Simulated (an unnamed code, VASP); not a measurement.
SnF2 (H1 sheet) in VASP and in the unnamed code

```xyz
3
Lattice="3.6440 0.0000 0.0000 -1.8220 3.1558 0.0000 0.0000 0.0000 18.5439" Properties=species:S:1:pos:R:3 pbc="T T T"
Sn    0.0000    0.0000    9.2720
F     0.0000    2.1039   10.5439
F     0.0000    2.1039    8.0000
```

Alike in both runs: task single point; functional PBE; k mesh 15 × 15 × 1; occupations fermi-dirac, width 0.03 eV; no spin polarisation.

```csv
,VASP,unnamed code
version,VASP 6.6.1,unnamed code
potentials or method,"VASP PAW PBE potentials, release 64 (Sn_d, F), cutoff 520 eV","all-electron LAPW, scalar-relativistic"
```

```csv
,VASP,unnamed code,unnamed code less VASP
gap on the k mesh at the Fermi level (eV),2.48,2.49,+0.006
rms of the force components (eV/Å),0.005,0.000,-0.0051
```

Atom by atom the forces differ by 0.005 eV/Å (rms over components). The unnamed code ran all-electron here, so the differences hold the error of VASP's frozen core and of both bases.

Caveats: spin-orbit coupling is left out, which moves the levels of the heavy elements. Expect the measured gap to be larger: semilocal functionals such as PBE lack the derivative discontinuity.

Cost of the runs:

|  | VASP | unnamed code |
| --- | --- | --- |
| wall time | not given | 36 s |
| run on | 1 core | 2 threads |
| processor | Intel Xeon 6975P-C (Granite Rapids) | AMD EPYC 9R14 (Zen 4) |
| launch command | `mpirun -np 1 vasp_std > vasp.out` | `dft run input.yaml --threads 2 --pin off --max-ram 4096MiB --backend cpu --events-out ev --progress --plain --runs-dir out` |

Each run was timed once on a host shared with other jobs, which can slow it. A time includes anything else that the run computed. The unnamed code was a development build.
